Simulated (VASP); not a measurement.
# HfRu (Fm-3m) in VASP: notebook, part 2 of 2

VASP 6.6.1. Earlier steps stand in the parts before.

**5. Single point, r2SCAN**

This run uses another cell than the first one, of 18.48 Å³/atom.

File POSCAR:

```
HfRu
1.0
    0.0000000000      2.6439036871      2.6439036871
    2.6439036871      0.0000000000      2.6439036871
    2.6439036871      2.6439036871      0.0000000000
Hf Ru
1 1
Direct
    0.0000000000      0.0000000000      0.0000000000
    0.5000000000      0.5000000000      0.5000000000
```

File INCAR.step1:

```
SYSTEM = HfRu
ALGO = Normal ; EDIFF = 1E-4
ENCUT = 520 ; GGA = PE
ISMEAR = 1 ; LASPH = .True.
LCHARG = .False. ; LREAL = .False.
LWAVE = .True. ; NBANDS = 19
NELM = 100 ; PREC = Accurate
SIGMA = 0.05
```

File INCAR.step2:

```
SYSTEM = HfRu
ALGO = Normal ; EDIFF = 1E-7
ENCUT = 520 ; ISIF = 2
ISMEAR = 1 ; ISTART = 1
LASPH = .True. ; LCHARG = .False.
LMIXTAU = .True. ; LREAL = .False.
LWAVE = .False. ; METAGGA = R2SCAN
NBANDS = 19 ; NELM = 100
PREC = Accurate ; SIGMA = 0.05
```

File KPOINTS:

```
k-points
0
Gamma
  7 7 7
  0 0 0
```

Potentials or basis: VASP PAW PBE potentials, release 64 (Hf_pv, Ru_pv).

On the command line:

```sh
$ cat potpaw_PBE.64/Hf_pv/POTCAR potpaw_PBE.64/Ru_pv/POTCAR > POTCAR
$ cp INCAR.step1 INCAR
$ mpirun -np 1 vasp_std > vasp.out
$ cp INCAR.step2 INCAR
$ mpirun -np 1 vasp_std > vasp.out
```

OUTCAR:

```text
SYSTEM = HfRu
   EDIFF = 1E-7
   ENCUT = 520
   ISIF = 2
   ISMEAR = 1
   ISTART = 1
   LASPH = .True.
   LREAL = .False.
   METAGGA = R2SCAN
   NELM = 100
   PREC = Accurate

 ion  position               nearest neighbor table
   1  0.000  0.000  0.000-   2 2.64   2 2.64   2 2.64   2 2.64   2 2.64   2 2.64
   2  0.500  0.500  0.500-   1 2.64   1 2.64   1 2.64   1 2.64   1 2.64   1 2.64

  LATTYP: Found a face centered cubic cell.
 ALAT       =     5.2878073742

  Lattice vectors:

 A1 = (   0.0000000000,   2.6439036871,   2.6439036871)
 A2 = (   2.6439036871,   0.0000000000,   2.6439036871)
 A3 = (   2.6439036871,   2.6439036871,   0.0000000000)

Analysis of symmetry for initial positions (statically):
=====================================================================
 Subroutine PRICEL returns:
 Original cell was already a primitive cell.

 Routine SETGRP: Setting up the symmetry group for a
 face centered cubic supercell.

 Subroutine GETGRP returns: Found 48 space group operations
 (whereof 48 operations were pure point group operations)
 out of a pool of 48 trial point group operations.

[... 153 lines left out ...]
  free energy    TOTEN  =       -70.59117059 eV

  energy without entropy =      -70.59202218  energy(sigma->0) =      -70.59145445

 E-fermi :   6.7331     XC(G=0): -13.0408

 val. band max:        6.7056867801   @ k =   0.4286   0.4286   0.0000
 cond. band min:       7.1005635149   @ k =   0.4286   0.2857   0.0000
 fundamental gap:      0.3948767349
 Fermi energy:         6.7330628254

 k-point     1 :       0.0000    0.0000    0.0000
  band No.  band energies     occupation
      1     -35.9939      2.00000
      2     -35.9939      2.00000
      3     -35.9939      2.00000
      4     -24.4964      2.00000
      5     -24.4964      2.00000
      6     -24.4964      2.00000
[... 417 lines left out ...]
      6     -24.5656      2.00000
[... 11 lines left out ...]
     18      13.0576      0.00000
     19      16.3458      0.00000

------------------------ aborting loop because EDIFF is reached ----------------------------------------

  FORCE on cell =-STRESS in cart. coord.  units (eV):
  Direction    XX          YY          ZZ          XY          YZ          ZX
  --------------------------------------------------------------------------------------
  -------------------------------------------------------------------------------------
  Total       -0.1990866     -0.1990866     -0.1990866     -0.0000000      0.0000000      0.0000000
  in kB       -8.6295038     -8.6295038     -8.6295038     -0.0000000      0.0000000      0.0000000
  external PRESSURE =      -8.6295038 kB  Pullay stress =       0.0000000 kB

 VOLUME and BASIS-vectors are now :
 -----------------------------------------------------------------------------
  energy-cutoff  :      520.00
  volume of cell :       36.96
      direct lattice vectors                 reciprocal lattice vectors
     0.000000000  2.643903687  2.643903687    -0.189114302  0.189114302  0.189114302
     2.643903687  0.000000000  2.643903687     0.189114302 -0.189114302  0.189114302
     2.643903687  2.643903687  0.000000000     0.189114302  0.189114302 -0.189114302

 POSITION                                       TOTAL-FORCE (eV/Angst)
 -----------------------------------------------------------------------------------
      0.00000      0.00000      0.00000         0.000000      0.000000      0.000000
      2.64390      2.64390      2.64390         0.000000     -0.000000     -0.000000
 -----------------------------------------------------------------------------------
    total drift:                                0.000000      0.000000      0.000000

  FREE ENERGIE OF THE ION-ELECTRON SYSTEM (eV)
  ---------------------------------------------------
  free  energy   TOTEN  =       -70.5911705891 eV

  energy  without entropy=      -70.5920221799  energy(sigma->0) =      -70.59145445
```

OUTCAR.step1:

```text
SYSTEM = HfRu
   EDIFF = 1E-4
   ENCUT = 520
   GGA = PE
   ISMEAR = 1
   LASPH = .True.
   LREAL = .False.
[... 653 lines left out ...]
      0.00000      0.00000      0.00000         0.000000      0.000000      0.000000
      2.64390      2.64390      2.64390         0.000000      0.000000     -0.000000
 -----------------------------------------------------------------------------------
    total drift:                                0.000000      0.000000      0.000000

  FREE ENERGIE OF THE ION-ELECTRON SYSTEM (eV)
  ---------------------------------------------------
  free  energy   TOTEN  =       -19.1201940098 eV

  energy  without entropy=      -19.1210733463  energy(sigma->0) =      -19.12048712
```

OSZICAR.step1:

```text
N       E                     dE             d eps       ncg     rms          rms(c)
DAV:   1     0.163501252928E+03    0.16350E+03   -0.14279E+04   760   0.126E+03
DAV:   2    -0.156744779759E+02   -0.17918E+03   -0.17536E+03   847   0.354E+02
DAV:   3    -0.197461212807E+02   -0.40716E+01   -0.40401E+01   868   0.486E+01
DAV:   4    -0.197825000236E+02   -0.36379E-01   -0.36368E-01   933   0.472E+00
DAV:   5    -0.197831078811E+02   -0.60786E-03   -0.60784E-03   922   0.514E-01    0.451E+01
DAV:   6    -0.193215470774E+02    0.46156E+00   -0.21599E+00   796   0.622E+00    0.313E+01
DAV:   7    -0.197052173329E+02   -0.38367E+00   -0.67582E+00   790   0.154E+01    0.674E+00
DAV:   8    -0.191234967587E+02    0.58172E+00   -0.29020E+00   804   0.921E+00    0.153E+00
DAV:   9    -0.191203208336E+02    0.31759E-02   -0.42215E-02   838   0.151E+00    0.139E+00
DAV:  10    -0.191203796378E+02   -0.58804E-04   -0.40633E-03   828   0.388E-01    0.619E-01
DAV:  11    -0.191201926295E+02    0.18701E-03   -0.60377E-04   844   0.156E-01    0.185E-01
DAV:  12    -0.191201940098E+02   -0.13804E-05   -0.18017E-05   467   0.377E-02
   1 F= -.19120194E+02 E0= -.19120487E+02  d E =0.879336E-03
```

Wall time 42 s (1 thread of Intel Xeon Platinum 8559C (Emerald Rapids), shared host); peak memory 0.17 GiB.

What came out:

* Free energy: -70.5912 eV
* Pressure: -0.9 GPa
* Band gap on the k mesh: 0.39 eV (least direct gap 0.42 eV)

Caveat: the PAW data sets were made with another functional, which shifts forces and pressure a little; spin-orbit coupling is left out, which moves the levels of the heavy elements. A k mesh can miss the band edges.

**6. The runs side by side**

```csv
cell,gap on the mesh (eV),pressure (GPa)
"a = 3.464 Å, angles 60.0°, 2 atoms",0.47,58.8
"a = 3.530 Å, angles 60.0°, 2 atoms",0.50,38.9
"a = 3.616 Å, angles 60.0°, 2 atoms",0.51,18.9
"a = 3.739 Å, angles 60.0°, 2 atoms",0.39,-0.9
```

Alike in all rows: task single point; level r2SCAN; potentials or basis VASP PAW PBE potentials, release 64 (Hf_pv, Ru_pv); no spin polarisation; k mesh 7 × 7 × 7; cutoff (eV) 520; smearing methfessel-paxton 0.05 eV.

Caveats: the PAW data sets were made with another functional, which shifts forces and pressure a little; spin-orbit coupling is left out, which moves the levels of the heavy elements; the cell is squeezed below the rest volume of this level (at least some runs).

Total energies depend on the potentials used, so only differences within one code and one set of settings carry meaning.
